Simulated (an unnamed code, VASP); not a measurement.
# Cross-check of GeSe (honeycomb GeSe, 1 layer) between VASP and the unnamed code, part 2 of 2

Wanted: the spread between two codes on one cell, functional and k mesh. Of the first pair: The structure shown is the start of the unnamed-code relaxation below; VASP solves that cell, so the two are compared at the walk's first step.

VASP 6.6.1 and the unnamed code.

So far: Set-up; the unnamed code: relaxation, PBE; VASP: single point, PBE, start cell, pair 1.

### 3. VASP: single point, PBE, start cell, pair 1 (continued)

Level of this step: PBE; plane waves and PAW (Se, Ge_d) (VASP).

Numbers of over 12 decimals in the logs are rounded to 6 here.

OUTCAR, selected parts (step 3):

```text
ion  position               nearest neighbor table
   1  0.667  0.333  0.456-   2 2.57   2 2.57   2 2.57
   2  0.333  0.667  0.544-   1 2.57   1 2.57   1 2.57

  LATTYP: Found a hexagonal cell.
 ALAT       =     3.6700000000
 C/A-ratio  =     4.4822888283

 Subroutine GETGRP returns: Found  6 space group operations
 (whereof  6 operations were pure point group operations)

The static configuration has the point symmetry C_3v.

 Found     19 irreducible k-points:

   k-points           NKPTS =     19   k-points in BZ     NKDIM =     19   number of bands    NBANDS=     16

   dimension x,y,z NGX =    24 NGY =   24 NGZ =  112
   dimension x,y,z NGXF=    48 NGYF=   48 NGZF=  224

   ENCUT  =  410.0 eV  30.13 Ry    5.49 a.u.   6.06  6.06 27.16*2*pi/ulx,y,z

   NELECT =      20.0000    total number of electrons

 k-points in reciprocal lattice and weights: Automatic mesh
   0.00000000  0.00000000  0.00000000       0.007
   0.08333333  0.00000000  0.00000000       0.042
   0.16666667  0.00000000  0.00000000       0.042
   0.25000000  0.00000000  0.00000000       0.042
   0.33333333  0.00000000  0.00000000       0.042
   0.41666667  0.00000000  0.00000000       0.042
   0.50000000  0.00000000  0.00000000       0.021
   0.08333333  0.08333333  0.00000000       0.042
   0.16666667  0.08333333  0.00000000       0.083
[...]
0.33333333  0.25000000  0.00000000       0.083
   0.33333333  0.33333333  0.00000000       0.014

 dipolmoment           0.000000      0.000000     -0.031501 electrons x Angstroem

 average (electrostatic) potential at core
       1 -61.0282       2 -81.8409

 E-fermi :  -2.4386

 k-point     1 :       0.0000    0.0000    0.0000
  band No.  band energies     occupation
    ...
      6     -16.8539      2.00000
      7      -9.8933      2.00000
      8      -3.8166      2.00000
      9      -3.6395      2.00000
     10      -3.6395      2.00000
     11      -1.0847      0.00000
     12       1.0257      0.00000
     13       1.0257      0.00000
     14       1.7432      0.00000
     15       2.0561      0.00000
    ...

 k-point     2 :       0.0833    0.0000    0.0000
  band No.  band energies     occupation
    ...
      6     -16.7837      2.00000
      7      -9.8731      2.00000
      8      -4.3207      2.00000
      9      -3.7719      2.00000
     10      -3.7021      2.00000
     11      -0.6469      0.00000
     12       0.7875      0.00000
     13       1.1468      0.00000
     14       1.8641      0.00000
     15       2.1822      0.00000
    ...

 k-point     3 :       0.1667    0.0000    0.0000
  band No.  band energies     occupation
    ...
      6     -16.5799      2.00000
      7      -9.8469      2.00000
      8      -5.3568      2.00000
      9      -4.0919      2.00000
     10      -3.6325      2.00000
     11      -0.5966      0.00000
     12       0.8804      0.00000
     13       1.3875      0.00000
     14       2.2014      0.00000
     15       2.4885      0.00000
    ...

  Total       -0.0971637     -0.0971637     -0.1272626      0.0000000      0.0000000      0.0000000
  in kB       -0.8113085     -0.8113084     -1.0626315      0.0000000      0.0000000      0.0000000
  external PRESSURE =      -0.8950828 kB  Pullay stress =       0.0000000 kB

  energy-cutoff  :      410.00
  volume of cell :      191.88
      direct lattice vectors                 reciprocal lattice vectors
     3.670000000  0.000000000  0.000000000     0.272479564  0.157316161  0.000000000
    -1.835000000  3.178313000  0.000000000     0.000000000  0.314632322  0.000000000
     0.000000000  0.000000000 16.450000000     0.000000000  0.000000000  0.060790274

 POSITION                                       TOTAL-FORCE (eV/Angst)
 -----------------------------------------------------------------------------------
      1.83500      1.05944      7.50000        -0.000000      0.000000      0.044024
      0.00000      2.11888      8.95000         0.000000     -0.000000     -0.044024
 -----------------------------------------------------------------------------------
    total drift:                                0.000001      0.000096      0.001239

  FREE ENERGIE OF THE ION-ELECTRON SYSTEM (eV)
  ---------------------------------------------------
  free  energy   TOTEN  =        -8.3889787669 eV

  energy  without entropy=       -8.3889787668  energy(sigma->0) =       -8.38897877

 vacuum level on the upper side and lower side of the slab         2.002         2.490

 total charge
# of ion       s       p       d       tot
------------------------------------------
    1        1.481   2.289   0.033   3.803
    2        1.291   0.861  10.014  12.166
--------------------------------------------------
tot          2.773   3.150  10.046  15.969

[... 3 further parts left out ...]
```

### 4. Differences

Known differences besides the potentials themselves: the data sets hold 30 valence electrons in the unnamed code (on its default PAW (the set named soft_2) files) and 20 in VASP; the cutoff is 420 eV in the unnamed code and 410 eV in VASP. Total energies have different zeros and are not compared.

Forces (eV/Å; atoms numbered as in POSCAR):

```csv
atom,"unnamed code x, y, z","VASP x, y, z"
Se1,"0.000, 0.000, 0.077","0.000, 0.000, 0.044"
Ge2,"0.000, 0.000, -0.077","0.000, 0.000, -0.044"
```

The forces differ by 19 meV/Å r.m.s., which is 74.1 % of the r.m.s. force of 0.025 eV/Å (both taken over all components). Where the cell holds vacuum, a pressure given here is an average over it and none of the material.

### 5. The unnamed code: relaxation, PBE

This run makes the geometry at which the two programs are then compared.

The structure compared here is the end of the unnamed-code relaxation.

This is the run of step 2 again, met here at its other cell.

### 6. VASP: single point, PBE, cell relaxed in part, pair 2

The same cell, functional, mesh and smearing now go to VASP, with its own data sets.

File INCAR:

```
SYSTEM = GeSe
PREC = Accurate
ENCUT = 500
EDIFF = 1E-06
NELM = 120
ISMEAR = -1
SIGMA = 0.05
LREAL = .FALSE.
ALGO = Normal
GGA = PE
NBANDS = 16
LORBIT = 11
LWAVE = .FALSE.
LCHARG = .FALSE.
ISIF = 2
LDIPOL = .TRUE.
IDIPOL = 3
DIPOL = 0.5 0.5 0.5
LVHAR = .TRUE.
LASPH = .TRUE.
GGA_COMPAT = .FALSE.
EFERMI = MIDGAP
NELMDL = -8
```

File POSCAR:

```
GeSe
1.0
    3.6702225694      0.0000000000      0.0000000000
   -1.8351112847      3.1785059827      0.0000000000
    0.0000000000      0.0000000000     16.4500000000
Se Ge
1 1
Direct
    0.6666666667      0.3333333333      0.4561543524
    0.3333333333      0.6666666667      0.5438456476
```

File KPOINTS:

```
Automatic mesh
0
Gamma
12 12 1
0 0 0
```

The projector-augmented-wave data sets are Se and Ge_d (PBE family, release 64).

Command:

```bash
$ mpirun -np 1 vasp_std
```

Log:

```text
[... set-up lines as in an earlier step ...]
 entering main loop
       N       E                     dE             d eps       ncg     rms          rms(c)
DAV:   1     0.129290169711E+03    0.12929E+03   -0.92972E+03   608   0.131E+03
DAV:   2     0.900628962276E+01   -0.12028E+03   -0.11644E+03   752   0.283E+02
DAV:   3    -0.798479787137E+01   -0.16991E+02   -0.16947E+02   816   0.107E+02
DAV:   4    -0.847880352643E+01   -0.49401E+00   -0.49394E+00   696   0.212E+01
[...]
DAV:  21    -0.838954689598E+01   -0.50796E-05   -0.18104E-07   560   0.198E-03    0.320E-04
DAV:  22    -0.838955110149E+01   -0.42055E-05   -0.39062E-07   560   0.146E-03    0.300E-04
DAV:  23    -0.838955153846E+01   -0.43697E-06   -0.15394E-08   616   0.762E-04
   1 F= -.83895515E+01 E0= -.83895515E+01  d E =-.627587E-10
```

From OUTCAR (step 6):

```text
  Total       -0.0037617     -0.0037617      0.0260559      0.0000000      0.0000000     -0.0000000
  in kB       -0.0314060     -0.0314060      0.2175379      0.0000000      0.0000000     -0.0000000
  external PRESSURE =       0.0515753 kB  Pullay stress =       0.0000000 kB

 POSITION                                       TOTAL-FORCE (eV/Angst)
 -----------------------------------------------------------------------------------
      1.83511      1.05950      7.50374        -0.000000      0.000000     -0.031445
     -0.00000      2.11900      8.94626         0.000000     -0.000000      0.031445
 -----------------------------------------------------------------------------------
    total drift:                                0.000001     -0.000000      0.000156

  FREE ENERGIE OF THE ION-ELECTRON SYSTEM (eV)
  ---------------------------------------------------
  free  energy   TOTEN  =        -8.3895515385 eV

  energy  without entropy=       -8.3895515384  energy(sigma->0) =       -8.38955154

[... 1 part as in an earlier step ...]

[... 2 further parts left out ...]
[key lines of the parts left out:]
E-fermi :  -2.4341
```

### 7. Differences

What differs besides the data sets and the points named for the pairs above, as far as they apply: the data sets hold 30 valence electrons in the unnamed code (on its default PAW (the set named soft_2) files) and 20 in VASP; the cutoff is 420 eV in the unnamed code and 500 eV in VASP; the unnamed code's pressure holds a Pulay correction, VASP's none. Total energies have different zeros and are not compared.

Both answers:

| quantity | unnamed code | VASP | difference |
| --- | --- | --- | --- |
| pressure (GPa) | -0.01 | 0.01 | -0.01 |
| gap on the k mesh (eV) | 2.305 | 2.290 | +0.015 |

The largest component of a force difference here is 33 meV/Å. A gap on the mesh is an upper bound, since the band edges may lie between its points. Where the cell holds vacuum, a pressure given here is an average over it and none of the material.

### 8. What came out

```
r.m.s. force difference (single point, PBE, start cell, pair 1)           : 19 meV/Å
r.m.s. force difference (single point, PBE, cell relaxed in part, pair 2) : 19 meV/Å
```

**Reading.** The r.m.s. force difference is 19 meV/Å (single point, PBE, cell relaxed in part, pair 2), beyond the 12 meV/Å picked in this series as the mark of a large difference. The data sets hold unlike numbers of valence electrons (30 in the unnamed code and 20 in VASP), so part of the differences may come from the potentials. What causes the difference of the single point, PBE, start cell, pair 1 pair stays open here. What causes the difference of the single point, PBE, cell relaxed in part, pair 2 pair stays open here. How closely two codes agree says nothing of how well the functional describes the real material.

[Lines on the potential files, build, host, timing and source positions are cut from VASP's logs without a mark.]

[Logs are printed without paths, hosts, clocks, repeated set-up lines and the standing remarks that a program may print on its own settings, such as how far it seeks lower states.]

[Hosts, paths, dates, database ids (printed as entryN), source tags and the programs' standing remarks are cut or masked in the printed files.]

[VASP runs that did not converge can be left out without a line of their own.]
